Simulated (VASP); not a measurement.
All values below come from LDA (Ceperley-Alder, Perdew-Zunger), VASP's LDA PAW potentials (set 64) (plane waves; VASP).

The input files of a VASP run:

File POSCAR:
```
RuSi
9.3289710
  0.4999999916   0.0000000000   0.0000000000
  0.0000000000   0.4999999916   0.0000000000
  0.0000000000   0.0000000000   0.4999999916
Si Ru
4 4
Cart
  0.0809381418   0.1690618540   0.3309381377
  0.3309381377   0.0809381418   0.1690618540
  0.4190618498   0.4190618498   0.4190618498
  0.1690618540   0.3309381377   0.0809381418
  0.4344116415   0.3155883459   0.1844116457
  0.1844116457   0.4344116415   0.3155883459
  0.0655883501   0.0655883501   0.0655883501
  0.3155883459   0.1844116457   0.4344116415
```

**KPOINTS**
```
Automatic mesh
0
Gamma
11 11 11
0 0 0
```

INCAR:
```
SYSTEM = RuSi
PREC = Accurate; ENCUT = 400; LREAL = F
LASPH = T; NBANDS = 129
EDIFF = 1E-7; NELM = 100; ALGO = Normal
LMAXMIX = 4
ISMEAR = 0; SIGMA = 0.01
LWAVE = F; LCHARG = F; NEDOS = 1001
LOPTICS = T; CSHIFT = 0.1
```

POTCAR, in this order: Si Ru_pv (LDA.64 set). Program: vasp_std.

The run wrote:

File OSZICAR:
```
       N       E                     dE             d eps       ncg     rms          rms(c)
DAV:   1     0.756534237299E+03    0.75653E+03   -0.24440E+04 19608   0.467E+02
DAV:   2    -0.319577708707E+02   -0.78849E+03   -0.71849E+03 21706   0.199E+02
DAV:   3    -0.751189547621E+02   -0.43161E+02   -0.42001E+02 22577   0.516E+01
DAV:   4    -0.753667079368E+02   -0.24775E+00   -0.24757E+00 22112   0.387E+00
DAV:   5    -0.753675334487E+02   -0.82551E-03   -0.82549E-03 22328   0.231E-01    0.350E+01
DAV:   6    -0.727629237117E+02    0.26046E+01   -0.26402E+00 22024   0.864E+00    0.898E+00
DAV:   7    -0.722940541715E+02    0.46887E+00   -0.50641E-01 21752   0.301E+00    0.783E+00
DAV:   8    -0.721582457326E+02    0.13581E+00   -0.14418E-01 22016   0.134E+00    0.714E-01
DAV:   9    -0.721558237022E+02    0.24220E-02   -0.84220E-03 21976   0.270E-01    0.504E-01
DAV:  10    -0.721550667327E+02    0.75697E-03   -0.56099E-04 22104   0.878E-02    0.129E-01
DAV:  11    -0.721550530030E+02    0.13730E-04   -0.11088E-04 21920   0.328E-02    0.541E-02
DAV:  12    -0.721550511487E+02    0.18543E-05   -0.44862E-06 23088   0.725E-03    0.137E-02
DAV:  13    -0.721550506789E+02    0.46983E-06   -0.68319E-07 22032   0.273E-03    0.490E-03
DAV:  14    -0.721550506803E+02   -0.13988E-08   -0.58544E-08 13056   0.576E-04
   1 F= -.72155051E+02 E0= -.72155051E+02  d E =-.354315E-40
 imaginary and real dielectric function
```

### OUTCAR
```
------------------------ aborting loop because EDIFF is reached ----------------------------------------
  FORCE on cell =-STRESS in cart. coord.  units (eV):
  Direction    XX          YY          ZZ          XY          YZ          ZX
  --------------------------------------------------------------------------------------
  Total        0.0096872      0.0096872      0.0096872      0.0000000      0.0000000      0.0000000
  in kB        0.1529324      0.1529324      0.1529324      0.0000000      0.0000000      0.0000000
  external PRESSURE =       0.1529324 kB  Pullay stress =       0.0000000 kB
  volume of cell :      101.49
      direct lattice vectors                 reciprocal lattice vectors
     4.664485422  0.000000000  0.000000000     0.214385920  0.000000000  0.000000000
     0.000000000  4.664485422  0.000000000     0.000000000  0.214385920  0.000000000
     0.000000000  0.000000000  4.664485422     0.000000000  0.000000000  0.214385920
 POSITION                                       TOTAL-FORCE (eV/Angst)
 -----------------------------------------------------------------------------------
      0.75507      1.57717      3.08731        -0.008942      0.008942     -0.008942
      3.08731      0.75507      1.57717        -0.008942     -0.008942      0.008942
      3.90942      3.90942      3.90942         0.008942      0.008942      0.008942
      1.57717      3.08731      0.75507         0.008942     -0.008942     -0.008942
      4.05261      2.94411      1.72037        -0.000984      0.000984     -0.000984
      1.72037      4.05261      2.94411        -0.000984     -0.000984      0.000984
      0.61187      0.61187      0.61187         0.000984      0.000984      0.000984
      2.94411      1.72037      4.05261         0.000984     -0.000984     -0.000984
 -----------------------------------------------------------------------------------
    total drift:                                0.000000      0.000001      0.000000
  FREE ENERGIE OF THE ION-ELECTRON SYSTEM (eV)
  ---------------------------------------------------
  free  energy   TOTEN  =       -72.1550506803 eV

  energy  without entropy=      -72.1550506803  energy(sigma->0) =      -72.15505068

 plasma frequency squared (from intraband transitions) (eV^2)
  --------------------------------------------------------------------------------------
       0.000       0.000      -0.000
       0.000       0.000       0.000
      -0.000      -0.000       0.000

 plasma frequency squared (from interband transitions, int dw w eps(2)(w)) (eV^2)
  --------------------------------------------------------------------------------------
     847.194       0.000      -0.000      -0.000      -0.000      -0.000
      -0.000       0.000     847.194       0.000      -0.000      -0.000
      -0.000       0.000      -0.000       0.000     847.194       0.000
```
(Selected blocks of OUTCAR.)

The dielectric response may not be converged in the k-mesh; for small gaps it tends to come out too large.

The compound is RuSi in the B20 structure. It was relaxed first.
